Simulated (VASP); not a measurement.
These are LDA (Ceperley-Alder, Perdew-Zunger), VASP's LDA PAW potentials (set 64) (plane waves; VASP) values and carry that method's errors.

VASP input:

**KPOINTS**
```
k-points along high-symmetry lines
10
Line-mode
Reciprocal
  0.000000   0.000000   0.000000 ! GAMMA
  0.500000   0.000000   0.000000 ! M

  0.500000   0.000000   0.000000 ! M
  0.333333   0.333333   0.000000 ! K

  0.333333   0.333333   0.000000 ! K
  0.000000   0.000000   0.000000 ! GAMMA

  0.000000   0.000000   0.000000 ! GAMMA
  0.000000   0.000000   0.500000 ! A

  0.000000   0.000000   0.500000 ! A
  0.500000   0.000000   0.500000 ! L

  0.500000   0.000000   0.500000 ! L
  0.333333   0.333333   0.500000 ! H

  0.333333   0.333333   0.500000 ! H
  0.000000   0.000000   0.500000 ! A

  0.500000   0.000000   0.500000 ! L
  0.500000   0.000000   0.000000 ! M

  0.333333   0.333333   0.500000 ! H
  0.333333   0.333333   0.000000 ! K
```

**INCAR**
```
! general
SYSTEM  = Ti
PREC    = Accurate
ENCUT   = 400   ! plane-wave cut-off (eV)
LREAL   = F
LASPH   = T   ! aspherical one-centre terms
ICHARG  = 11

! electronic loop
EDIFF   = 1E-7
NELM    = 100   ! most electronic steps
ALGO    = Normal   ! blocked Davidson
LMAXMIX = 4

! smearing
ISMEAR  = 0   ! Gaussian
SIGMA   = 0.05

! output
LWAVE   = F
LCHARG  = F
LORBIT  = 11   ! lm-projected
```

POSCAR:
```
Ti
4.5439460
  0.6271868814   0.0000000000   0.0000000000
 -0.3135934407   0.5431598207   0.0000000000
  0.0000000000   0.0000000000   0.9999999070
Ti
2
Cart
 -0.0000003136   0.3621067282   0.2499999767
  0.3135937543   0.1810530925   0.7499999302
```

POTCAR, in this order: Ti_sv (LDA.64 set). Program: vasp_std. Read from the step before: CHGCAR.

Output

**OSZICAR**
```
       N       E                     dE             d eps       ncg     rms          rms(c)
DAV:   1     0.226940443654E+03    0.22694E+03   -0.12224E+04  2880   0.164E+03
DAV:   2     0.114573283632E+02   -0.21548E+03   -0.21408E+03  2968   0.455E+02
DAV:   3    -0.160655527101E+02   -0.27523E+02   -0.27254E+02  5680   0.128E+02
DAV:   4    -0.171248017201E+02   -0.10592E+01   -0.10591E+01  2904   0.268E+01
DAV:   5    -0.171815592185E+02   -0.56757E-01   -0.56757E-01  4560   0.421E+00
DAV:   6    -0.171819333228E+02   -0.37410E-03   -0.37410E-03  3072   0.431E-01
DAV:   7    -0.171819458356E+02   -0.12513E-04   -0.12513E-04  4816   0.688E-02
DAV:   8    -0.171819460153E+02   -0.17964E-06   -0.17973E-06  3040   0.693E-03
DAV:   9    -0.171819460256E+02   -0.10292E-07   -0.93562E-08  2680   0.133E-03
   1 F= -.17181946E+02 E0= -.17179850E+02  d E =-.419221E-02
```

### OUTCAR
```
 val. band max:        9.0745820503   @ k =   0.0000   0.0000   0.3333

 cond. band min:       9.1170907907   @ k =   0.2593   0.2593   0.0000



 k-point     1 :       0.0000    0.0000    0.0000
  band No.  band energies     occupation
      1     -47.0221      2.00000
      2     -46.8234      2.00000
      3     -24.1134      2.00000
      4     -23.2559      2.00000
      5     -23.2559      2.00000
      6     -23.1717      2.00000
      7     -23.1273      2.00000
      8     -23.1273      2.00000
      9       2.7307      2.00000
     10       6.1244      2.00000
     11       9.8023      0.00000
     12       9.8024      0.00000
     13       9.8859      0.00000
     14      10.0742      0.00000
     15      10.3528      0.00000
     16      10.3528      0.00000

 k-point     2 :       0.0556    0.0000    0.0000
  band No.  band energies     occupation
      1     -47.0178      2.00000
      2     -46.8215      2.00000
      3     -24.1042      2.00000
      4     -23.2754      2.00000
      5     -23.2623      2.00000
      6     -23.1754      2.00000
      7     -23.1476      2.00000
      8     -23.1298      2.00000
      9       2.8246      2.00000
     10       6.2011      2.00000
     11       9.5824      0.00000
     12       9.8533      0.00000
     13       9.8717      0.00000
     14      10.0664      0.00000
     15      10.3019      0.00000
     16      10.4147      0.00000

 k-point     3 :       0.1111    0.0000    0.0000
  band No.  band energies     occupation
      1     -47.0044      2.00000
      2     -46.8162      2.00000
      3     -24.0773      2.00000
      4     -23.3318      2.00000
      5     -23.2806      2.00000
      6     -23.2055      2.00000
      7     -23.1864      2.00000
      8     -23.1373      2.00000
      9       3.1032      2.00000
     10       6.4168      2.00000
     11       9.2716      0.00000
     12       9.3547      0.00000
     13      10.0761      0.00000
     14      10.1307      0.00000
...
```

Ti is a metal here: 10 bands are filled at Γ and 12 at M. The "val. band max" and "cond. band min" lines give only the sampled levels just below and above the Fermi level, so their difference isn't a band gap. That Fermi level and the occupations come from the k-points of the path, not from a regular mesh.

The density is held fixed in this step, so its total energy and stress have no physical meaning.

The structure comes from a computed database's Ti entry (P6_3/mmc); how it stands against other phases isn't given here. It was relaxed first, which changed the volume by -8 %.
